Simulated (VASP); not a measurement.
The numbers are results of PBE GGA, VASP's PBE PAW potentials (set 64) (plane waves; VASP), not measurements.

A VASP calculation is set up with these files.

**POSCAR**
```
MoTe2
1.0
  1.6234829827  -2.8119426238   0.0000000000
  1.6234829827   2.8119426238   0.0000000000
  0.0000000000   0.0000000000  12.5108548780
Te Mo
4 2
Direct
  0.3333330000   0.6666670000   0.8972596656
  0.6666670000   0.3333330000   0.3972596656
  0.6666670000   0.3333330000   0.1027403344
  0.3333330000   0.6666670000   0.6027403344
  0.3333330000   0.6666670000   0.2500000000
  0.6666670000   0.3333330000   0.7500000000
```

**INCAR**
```
SYSTEM = MoTe2
PREC = Accurate
ENCUT = 500
EDIFF = 1E-6
NELM = 100
ALGO = Normal
LREAL = .FALSE.
LASPH = .TRUE.
ISMEAR = 1
SIGMA = 0.1
GGA = PE
LMAXMIX = 4
LWAVE = .FALSE.
LCHARG = .FALSE.
IBRION = 2
ISIF = 3
NSW = 40
EDIFFG = -0.02
PSTRESS = 300
```

KPOINTS:
```
Automatic mesh
0
Gamma
11 11 3
0 0 0
```

POTCAR, in this order: Te Mo_sv (PBE.64 set). Program: vasp_std.

Output

File OSZICAR:
```
       N       E                     dE             d eps       ncg     rms          rms(c)
DAV:   1     0.436305777887E+03    0.43631E+03   -0.27309E+04  2248   0.151E+03
DAV:   2    -0.988448563928E+01   -0.44619E+03   -0.43700E+03  2408   0.376E+02
DAV:   3    -0.337886203507E+02   -0.23904E+02   -0.23475E+02  2450   0.736E+01
DAV:   4    -0.343449753274E+02   -0.55635E+00   -0.55244E+00  2389   0.115E+01
DAV:   5    -0.343577051581E+02   -0.12730E-01   -0.12722E-01  2486   0.179E+00    0.300E+01
DAV:   6    -0.334336343886E+02    0.92407E+00   -0.23091E+00  2201   0.913E+00    0.128E+01
DAV:   7    -0.332833929504E+02    0.15024E+00   -0.11715E+00  2371   0.456E+00    0.314E+00
DAV:   8    -0.332643861485E+02    0.19007E-01   -0.47337E-01  2450   0.322E+00    0.349E+00
DAV:   9    -0.332620370407E+02    0.23491E-02   -0.19843E-02  2342   0.707E-01    0.199E+00
DAV:  10    -0.332539453873E+02    0.80917E-02   -0.68979E-02  2374   0.138E+00    0.114E+00
DAV:  11    -0.332537239718E+02    0.22142E-03   -0.52074E-03  2412   0.423E-01    0.737E-01
DAV:  12    -0.332536425793E+02    0.81393E-04   -0.99092E-04  2476   0.167E-01    0.548E-01
DAV:  13    -0.332536135231E+02    0.29056E-04   -0.70732E-05  2359   0.441E-02    0.232E-01
DAV:  14    -0.332535919861E+02    0.21537E-04   -0.42986E-05  2466   0.367E-02    0.152E-01
DAV:  15    -0.332535884419E+02    0.35442E-05   -0.70870E-06  2263   0.137E-02    0.897E-02
DAV:  16    -0.332535874825E+02    0.95948E-06   -0.12904E-06  1426   0.653E-03
   1 F= -.11865013E+02 E0= -.11865057E+02  d E =-.118650E+02
```

OUTCAR:
```
------------------------ aborting loop because EDIFF is reached ----------------------------------------
  FORCE on cell =-STRESS in cart. coord.  units (eV):
  Direction    XX          YY          ZZ          XY          YZ          ZX
  --------------------------------------------------------------------------------------
  Total       21.4001527     21.3999642     21.3925011      0.0000000      0.0000000     -0.0000000
  in kB      300.1623917    300.1597471    300.0550684      0.0000000      0.0000000     -0.0000000
  external PRESSURE =       0.1257357 kB  Pullay stress =     300.0000000 kB
  volume of cell :      114.23
      direct lattice vectors                 reciprocal lattice vectors
     1.623482983 -2.811942624  0.000000000     0.307979822 -0.177813016  0.000000000
     1.623482983  2.811942624  0.000000000     0.307979822  0.177813016  0.000000000
     0.000000000  0.000000000 12.510854878     0.000000000  0.000000000  0.079930589
 POSITION                                       TOTAL-FORCE (eV/Angst)
 -----------------------------------------------------------------------------------
      1.62348      0.93732     11.22549        -0.000000      0.000000     -0.003682
      1.62348     -0.93732      4.97006        -0.000000     -0.000000     -0.003682
      1.62348     -0.93732      1.28537        -0.000000      0.000000      0.003682
      1.62348      0.93732      7.54080        -0.000000      0.000000      0.003682
      1.62348      0.93732      3.12771         0.000000     -0.000000     -0.000000
      1.62348     -0.93732      9.38314         0.000000      0.000000     -0.000000
 -----------------------------------------------------------------------------------
    total drift:                                0.000165      0.001473     -0.000027
  FREE ENERGIE OF THE ION-ELECTRON SYSTEM (eV)
  ---------------------------------------------------
  free  energy   TOTEN  =       -33.2535874825 eV

  energy  without entropy=      -33.2537199393  energy(sigma->0) =      -33.25363163
  enthalpy is  TOTEN    =       -11.8650125270 eV   P V=       21.3885749555

 reached required accuracy - stopping structural energy minimisation
```
(Selected blocks of OUTCAR.)

File OUTCAR:
```
 val. band max:       12.7765326063   @ k =   0.4545  -0.0000   0.0000

 cond. band min:      12.8472634462   @ k =   0.2727   0.1818   0.0000


 Fermi energy:        12.8264619336

 k-point     1 :       0.0000    0.0000    0.0000
  band No.  band energies     occupation
      1     -48.3387      2.00000
      2     -48.3387      2.00000
      3     -22.6823      2.00000
      4     -22.6820      2.00000
      5     -22.3261      2.00000
      6     -22.3261      2.00000
      7     -22.3261      2.00000
      8     -22.3261      2.00000
      9      -2.8331      2.00000
     10      -2.2202      2.00000
     11      -1.3400      2.00000
     12      -0.1369      2.00000
     13       4.6023      2.00000
     14       7.4434      2.00000
     15       7.5676      2.00000
     16      10.2290      2.00000
     17      10.5308      2.00000
     18      10.5309      2.00000
     19      10.5862      2.00000
     20      10.5863      2.00000
     21      11.4348      2.00000
     22      11.4349      2.00000
     23      11.5684      2.00000
     24      11.5684      2.00000
     25      12.6588      2.03912
     26      13.1506     -0.00005
     27      15.6760      0.00000
     28      15.6760      0.00000
     29      15.7418      0.00000
     30      15.7419      0.00000
     31      16.2847      0.00000

 k-point     2 :       0.0909    0.0000    0.0000
  band No.  band energies     occupation
      1     -48.3363      2.00000
      2     -48.3363      2.00000
      3     -22.6766      2.00000
      4     -22.6763      2.00000
      5     -22.3512      2.00000
      6     -22.3512      2.00000
      7     -22.3318      2.00000
      8     -22.3318      2.00000
      9      -2.6760      2.00000
     10      -2.0877      2.00000
     11      -1.1842      2.00000
     12      -0.0380      2.00000
     13       4.7750      2.00000
     14       7.4138      2.00000
     15       7.7280      2.00000
     16      10.1884      2.00000
     17      10.2583      2.00000
...
```

Without a dispersion term in the relaxation, distances and binding between the weakly bound layers, chains or molecules are unreliable, and so is what depends on them. Unless said otherwise, spin-orbit coupling is left out, though it shifts the bands of the heavy elements here.

The compound is MoTe2 in the 2H layered structure. It was relaxed first under an external pressure of 30 GPa.
